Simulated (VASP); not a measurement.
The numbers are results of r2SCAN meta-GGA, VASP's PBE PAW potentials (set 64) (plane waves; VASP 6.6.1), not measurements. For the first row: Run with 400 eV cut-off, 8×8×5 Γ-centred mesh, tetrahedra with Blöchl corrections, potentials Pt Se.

```csv
system,energy (eV/atom)
PtSe2 (1T layered),-27.1647
Pt (fcc),-51.4995
Se (trig),-14.3080
```

The references are the elements' solids at the same level; no temperature or zero-point terms are added.    Spin-orbit coupling is left out, which shifts such energies by up to tenths of an eV for the heavy elements here.

Problem. What is the formation energy per atom of PtSe2?

Solution. The references average (1×(-51.4995) + 2×(-14.3080))/3 = -26.7052 eV, so the formation energy is -27.1647 − (-26.7052) = -0.460 eV/atom.
